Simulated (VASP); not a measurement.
# Li (Im-3m) in VASP: notebook

Runs on Li. Level: RPBE. Tasks: single point.

All numbers are computed with VASP 6.6.1; they aren't measurements. Logs are shortened: lines on timing, memory, paths and dates and some standing lists are left out, and cuts for length are marked.

## Step 1: Starting point

It takes space group Im-3m (No. 229, cubic). Conventional cell: a = 3.432 Å, b = 3.432 Å, c = 3.432 Å, α = 90.00°, β = 90.00°, γ = 90.00°. Li (site symmetry m-3m) is surrounded by 8 Li at 2.97 Å.

## Step 2: Single point, RPBE

INCAR reads:

```
PREC = Accurate
ENCUT = 520
EDIFF = 1E-6
ISMEAR = -1
SIGMA = 0.1
LREAL = F
LASPH = T
NELM = 80
ALGO = Normal
ISIF = 2
LWAVE = F
LCHARG = F
GGA = RP
NBANDS = 8
```

KPOINTS reads:

```
regular mesh
0
Gamma
  21 21 21
```

POSCAR reads:

```
Li
1.0
   -1.7161554496      1.7161554496      1.7161554496
    1.7161554496     -1.7161554496      1.7161554496
    1.7161554496      1.7161554496     -1.7161554496
Li
1
Direct
    0.0000000000      0.0000000000      0.0000000000
```

Potentials or basis: VASP PAW PBE potentials, release 64 (Li_sv).

Started as:

```bash
> cat potpaw_PBE.64/Li_sv/POTCAR > POTCAR
> mpirun -np 1 vasp_std > vasp.out
```

OUTCAR:

```text
PREC = Accurate
   ENCUT = 520
   EDIFF = 1E-6
   ISMEAR = -1
   LREAL = F
   LASPH = T
   NELM = 80
   ISIF = 2
   GGA = RP

 ion  position               nearest neighbor table
   1  0.000  0.000  0.000-

  LATTYP: Found a body centered cubic cell.
 ALAT       =     3.4323108992

  Lattice vectors:

 A1 = (  -1.7161554496,   1.7161554496,   1.7161554496)
 A2 = (   1.7161554496,  -1.7161554496,   1.7161554496)
 A3 = (   1.7161554496,   1.7161554496,  -1.7161554496)

Analysis of symmetry for initial positions (statically):
=====================================================================
 Subroutine PRICEL returns:
 Original cell was already a primitive cell.

 Routine SETGRP: Setting up the symmetry group for a
 body centered cubic supercell.

 Subroutine GETGRP returns: Found 48 space group operations
 (whereof 48 operations were pure point group operations)
 out of a pool of 48 trial point group operations.

The static configuration has the point symmetry O_h .

Analysis of symmetry for dynamics (positions and initial velocities):
=====================================================================
 Subroutine PRICEL returns:
 Original cell was already a primitive cell.

 Routine SETGRP: Setting up the symmetry group for a
 body centered cubic supercell.

 Subroutine GETGRP returns: Found 48 space group operations
 (whereof 48 operations were pure point group operations)
 out of a pool of 48 trial point group operations.

The dynamic configuration has the point symmetry O_h .

 Subroutine INISYM returns: Found 48 space group operations
 (whereof 48 operations are pure point group operations),
 and found     1 'primitive' translations

----------------------------------------------------------------------------------------

                                     Primitive cell

  volume of cell :      20.2176

  direct lattice vectors                    reciprocal lattice vectors
    -1.716155450  1.716155450  1.716155450     0.000000000  0.291348899  0.291348899
     1.716155450 -1.716155450  1.716155450     0.291348899  0.000000000  0.291348899
     1.716155450  1.716155450 -1.716155450     0.291348899  0.291348899  0.000000000

  length of vectors
     2.972468432  2.972468432  2.972468432     0.412029564  0.412029564  0.412029564

  position of ions in fractional coordinates (direct lattice)
     0.000000000  0.000000000  0.000000000

  ion indices of the primitive-cell ions
   primitive index   ion index
                 1           1

----------------------------------------------------------------------------------------

 KPOINTS: regular mesh

Automatic generation of k-mesh.
 Grid dimensions read from file:
 generate k-points for:   21   21   21

 Generating k-lattice:

  Cartesian coordinates                     Fractional coordinates (reciprocal lattice)
     0.000000000  0.013873757  0.013873757     0.047619048  0.000000000  0.000000000
     0.013873757  0.000000000  0.013873757     0.000000000  0.047619048  0.000000000
     0.013873757  0.013873757  0.000000000     0.000000000  0.000000000  0.047619048

  Length of vectors
     0.019620455  0.019620455  0.019620455

  Shift w.r.t. Gamma in fractional coordinates (k-lattice)
     0.000000000  0.000000000  0.000000000

 Subroutine IBZKPT returns following result:
 ===========================================

 Found    286 irreducible k-points:

 Following reciprocal coordinates:
            Coordinates               Weight
  0.000000  0.000000  0.000000      1.000000
  0.047619  0.000000  0.000000     12.000000
  0.095238  0.000000  0.000000     12.000000
  0.142857  0.000000  0.000000     12.000000
  0.190476  0.000000  0.000000     12.000000
  0.238095  0.000000  0.000000     12.000000
[... 16 lines left out ...]
  0.142857  0.095238  0.000000     48.000000
  0.190476  0.095238  0.000000     48.000000
 [... further k-points ...]
   k-points           NKPTS =    286   k-points in BZ     NKDIM =    286   number of bands    NBANDS=      8
   number of dos      NEDOS =    301   number of ions     NIONS =      1
   total plane-waves  NPLWV =  13824
   dimension x,y,z NGX =    24 NGY =   24 NGZ =   24
   dimension x,y,z NGXF=    48 NGYF=   48 NGZF=   48
   ions per type =               1
   NGX,Y,Z   is equivalent  to a cutoff of  13.42, 13.42, 13.42 a.u.
   NGXF,Y,Z  is equivalent  to a cutoff of  26.85, 26.85, 26.85 a.u.
 SYSTEM =  unknown system
   PREC   = accura    normal or accurate (medium, high low for compatibility)
   ISTART =      0    job   : 0-new  1-cont  2-samecut
   ICHARG =      2    charge: 1-file 2-atom 10-const
   ISPIN  =      1    spin polarized calculation?
   LNONCOLLINEAR =      F non collinear calculations
   LSORBIT =      F    spin-orbit coupling
   LASPH  =      T    aspherical Exc in radial PAW
   ENCUT  =  520.0 eV  38.22 Ry    6.18 a.u.   5.53  5.53  5.53*2*pi/ulx,y,z
   NELM   =     80;   NELMIN=  2; NELMDL= -5     # of ELM steps
   EDIFF  = 0.1E-05   stopping-criterion for ELM
   LREAL  =      F    real-space projection
   EDIFFG = 0.1E-04   stopping-criterion for IOM
   NSW    =      0    number of steps for IOM
   IBRION =     -1    ionic relax: 0-MD 1-quasi-New 2-CG
   NFREE  =      0    steps in history (QN), initial steepest desc. (CG)
   ISIF   =      2    stress and relaxation
   ISYM   =      2    0-nonsym 1-usesym 2-fastsym
   POTIM  = 0.5000    time-step for ionic-motion
   TEBEG  =    0.0;   TEEND  =   0.0 temperature during run
   PSTRESS=    0.0 pullay stress
   NELECT =       3.0000    total number of electrons
   NUPDOWN=      -1.0000    fix difference up-down
   EMIN   =  10.00;   EMAX   =-10.00  energy-range for DOS
   EFERMI =   0.00;   METHOD = LEGACY
   ISMEAR =    -1;   SIGMA  =   0.10  broadening in eV -4-tet -1-fermi 0-gaus
   EFERMI_NEDOS =   21; number of points for ismear=-14 and -15
   IALGO  =     38    algorithm
   IMIX   =      4    mixing-type and parameters
     AMIX     =   0.40;   BMIX     =  1.00
     AMIX_MAG =   1.60;   BMIX_MAG =  1.00
  volume/ion in A,a.u.               =      20.22       136.44
  Fermi-wavevector in a.u.,A,eV,Ry     =   0.866706  1.637837 10.220422  0.751180
  Thomas-Fermi vector in A             =   1.985134
   LORBIT       =      0    0 simple, 1 ext, 2 COOP (PROOUT), +10 PAW based schemes
   GGA     = RP    functional components
   LHFCALC =     F    Hartree Fock is set to
   AEXX    =    0.0000 exact exchange contribution
   IVDW    =     0    specifies the selected vdW correction
   LEPSILON=     F    determine dielectric tensor
   LRPA    =     F    only Hartree local field effects (RPA)
 non-spin polarized calculation
  energy-cutoff  :      520.00
  volume of cell :       20.22
 maximum number of plane-waves:       563
 NGX is ok and might be reduce to    24
   NGX = 11   NGY = 11   NGZ = 11

 number of electron       3.0000001 magnetization

 Free energy of the ion-electron system (eV)
  ---------------------------------------------------
  ext. energy  EPLUGINS =         0.00000000
  ---------------------------------------------------
  free energy    TOTEN  =        -1.81764989 eV

  energy without entropy =       -1.80163855  energy(sigma->0) =       -1.80964422

 E-fermi :   0.7072     XC(G=0):  -7.0146

 val. band max:        0.6847418766   @ k =   0.2381   0.1905   0.0952
 cond. band min:       0.7256896228   @ k =   0.4286   0.0476   0.0000
 fundamental gap:      0.0409477462
 Fermi energy:         0.7071796592

 k-point     1 :       0.0000    0.0000    0.0000
  band No.  band energies     occupation
      1     -46.0227      2.00000
      2      -2.8786      2.00000
      3      15.5807      0.00000
      4      15.5807      0.00000
      5      15.5808      0.00000
      6      20.0929      0.00000
      7      20.0929      0.00000
      8      20.0929      0.00000

 k-point     2 :       0.0476    0.0000    0.0000
  band No.  band energies     occupation
      1     -46.0223      2.00000
      2      -2.8354      2.00000
      3      15.2669      0.00000
      4      15.3347      0.00000
      5      15.4980      0.00000
      6      19.2861      0.00000
      7      19.4114      0.00000
      8      20.4521      0.00000

 k-point     3 :       0.0952    0.0000    0.0000
  band No.  band energies     occupation
      1     -46.0210      2.00000
      2      -2.7061      2.00000
      3      14.3208      0.00000
      4      14.7591      0.00000
      5      15.2574      0.00000
      6      18.3155      0.00000
      7      18.4424      0.00000
      8      20.0476      0.00000

 k-point     4 :       0.1429    0.0000    0.0000
  band No.  band energies     occupation
      1     -46.0192      2.00000
      2      -2.4906      2.00000
      3      12.9276      0.00000
      4      14.0804      0.00000
      5      14.8902      0.00000
      6      17.5421      0.00000
      7      17.8075      0.00000
      8      19.9119      0.00000

 k-point     5 :       0.1905    0.0000    0.0000
  band No.  band energies     occupation
      1     -46.0167      2.00000
      2      -2.1884      2.00000
      3      11.3759      0.00000
      4      13.4147      0.00000
      5      14.4529      0.00000
      6      16.7446      0.00000
      7      17.5777      0.00000
      8      20.0263      0.00000
[... 177 lines left out ...]
 k-point    22 :       0.0952    0.0952    0.0000
  band No.  band energies     occupation
      1     -46.0181      2.00000
      2      -2.3610      2.00000
      3      12.8404      0.00000
      4      13.0476      0.00000
      5      14.2941      0.00000
      6      17.6905      0.00000
      7      17.9592      0.00000
      8      20.0052      0.00000

 k-point    23 :       0.1429    0.0952    0.0000
  band No.  band energies     occupation
      1     -46.0157      2.00000
      2      -2.0585      2.00000
      3      11.3875      0.00000
      4      12.3507      0.00000
      5      13.7469      0.00000
      6      17.5514      0.00000
      7      17.7672      0.00000
      8      20.1628      0.00000

 k-point    24 :       0.1905    0.0952    0.0000
  band No.  band energies     occupation
      1     -46.0131      2.00000
      2      -1.6702      2.00000
      3       9.8616      0.00000
      4      11.7704      0.00000
      5      13.2286      0.00000
      6      17.3461      0.00000
      7      17.6504      0.00000
      8      20.4513      0.00000

 [... further k-points ...]
[... 5 lines left out ...]
  --------------------------------------------------------------------------------------
  -------------------------------------------------------------------------------------
  Total        0.0636742      0.0636742      0.0636742      0.0000000     -0.0000000      0.0000000
  in kB        5.0459686      5.0459686      5.0459686      0.0000000     -0.0000000      0.0000000
  external PRESSURE =       5.0459686 kB  Pullay stress =       0.0000000 kB

 VOLUME and BASIS-vectors are now :
 -----------------------------------------------------------------------------
  energy-cutoff  :      520.00
  volume of cell :       20.22
      direct lattice vectors                 reciprocal lattice vectors
    -1.716155450  1.716155450  1.716155450     0.000000000  0.291348899  0.291348899
     1.716155450 -1.716155450  1.716155450     0.291348899  0.000000000  0.291348899
     1.716155450  1.716155450 -1.716155450     0.291348899  0.291348899  0.000000000

 POSITION                                       TOTAL-FORCE (eV/Angst)
 -----------------------------------------------------------------------------------
      0.00000      0.00000      0.00000        -0.000000      0.000000     -0.000000
 -----------------------------------------------------------------------------------
    total drift:                               -0.000000     -0.000000      0.000000

  FREE ENERGIE OF THE ION-ELECTRON SYSTEM (eV)
  ---------------------------------------------------
  free  energy   TOTEN  =        -1.8176498923 eV

  energy  without entropy=       -1.8016385517  energy(sigma->0) =       -1.80964422
```

Wall time 97 s (1 thread of AMD EPYC 7R13, shared host); peak memory 0.12 GiB.

Results:

```
Free energy            : -1.8176 eV
Band gap on the k mesh : none (metal or under the smearing width)
```

Caveat: the cutoff is under 1.25 times the usual one of these potentials, so pressure, stress and relaxed cells hold a basis-set (Pulay) error; the PAW data sets were made with another functional, which shifts forces and pressure a little.

## Step 3: Single point, RPBE

This run uses another cell than the first one, of 21.06 Å³/atom, 1.042 times its volume.

INCAR reads:

```
  ALGO = Normal
  EDIFF = 1E-6
  ENCUT = 520
  GGA = RP
  ISIF = 2
  ISMEAR = -1
  LASPH = T
  LCHARG = F
  LREAL = F
  LWAVE = F
  NBANDS = 8
  NELM = 60
  PREC = Accurate
  SIGMA = 0.1
```

KPOINTS reads:

```
k-points
0
Gamma
  21 21 21
```

POSCAR reads:

```
Li
1.0
   -1.7396673501      1.7396673501      1.7396673501
    1.7396673501     -1.7396673501      1.7396673501
    1.7396673501      1.7396673501     -1.7396673501
Li
1
Direct
    0.0000000000      0.0000000000      0.0000000000
```

Potentials or basis: VASP PAW PBE potentials, release 64 (Li_sv).

Started as:

```bash
> cat potpaw_PBE.64/Li_sv/POTCAR > POTCAR
> mpirun -np 1 vasp_std > vasp.out
```

It took 99 s on 1 thread of AMD EPYC 7R13, shared host; peak memory 0.13 GiB.

Results (log left out):

* Free energy: -1.8193 eV
* Band gap on the k mesh: none (metal or under the smearing width)

Levels at points of the mesh, in eV from the Fermi level:
```tsv
k point	band 1	band 2	band 3	band 4
(0.00, 0.00, 0.00)	-46.80	-3.53	14.44	14.44
```

Caveat: the cutoff is under 1.25 times the usual one of these potentials, so pressure, stress and relaxed cells hold a basis-set (Pulay) error; the PAW data sets were made with another functional, which shifts forces and pressure a little.

## Step 4: Single point, RPBE

This run uses another cell than the first one, of 21.90 Å³/atom, 1.083 times its volume.

INCAR reads:

```
  PREC = Accurate
  ENCUT = 520
  EDIFF = 1E-6
  ISMEAR = -1
  SIGMA = 0.1
  LREAL = F
  LASPH = T
  NELM = 80
  ALGO = Normal
  ISIF = 2
  LWAVE = F
  LCHARG = T
  GGA = RP
  LELF = T
  LVHAR = T
  NBANDS = 8
```

KPOINTS reads:

```
regular mesh
0
Gamma
  21 21 21
```

POSCAR reads:

```
Li
1.0
   -1.7625603352      1.7625603352      1.7625603352
    1.7625603352     -1.7625603352      1.7625603352
    1.7625603352      1.7625603352     -1.7625603352
Li
1
Direct
    0.0000000000      0.0000000000      0.0000000000
```

Started as:

```bash
> cat potpaw_PBE.64/Li_sv/POTCAR > POTCAR
> mpirun -np 1 vasp_std > vasp.out
```

It took 1.7 min on 1 thread of AMD EPYC 7R13, shared host; peak memory 0.13 GiB.

The run converged. Its results:

- Free energy: -1.8182 eV
- Band gap on the k mesh: none (metal or under the smearing width)

Levels at points of the mesh, in eV from the Fermi level:
| k point | band 1 | band 2 | band 3 | band 4 | band 5 |
| --- | --- | --- | --- | --- | --- |
| (0.00, 0.00, 0.00) | -46.87 | -3.48 | 14.03 | 14.03 | 14.03 |

Caveat: the cutoff is under 1.25 times the usual one of these potentials, so pressure, stress and relaxed cells hold a basis-set (Pulay) error; the PAW data sets were made with another functional, which shifts forces and pressure a little.

## Step 5: The runs side by side

```tsv
cell	gap on the mesh (eV)
Im-3m, 20.22 Å³/atom	none
Im-3m, 21.06 Å³/atom	none
Im-3m, 21.9 Å³/atom	none
```

Alike in all rows: task single point; level RPBE; potentials or basis VASP PAW PBE potentials, release 64 (Li_sv); no spin polarisation; k mesh 21 × 21 × 21; cutoff (eV) 520; smearing fermi-dirac 0.1 eV.

Every run on the cell as given and a fine mesh finds a metal.

Caveats: the cutoff is under 1.25 times the usual one of these potentials, so pressure, stress and relaxed cells hold a basis-set (Pulay) error; the PAW data sets were made with another functional, which shifts forces and pressure a little.

Total energies depend on the potentials used, so only differences within one code and one set of settings carry meaning.
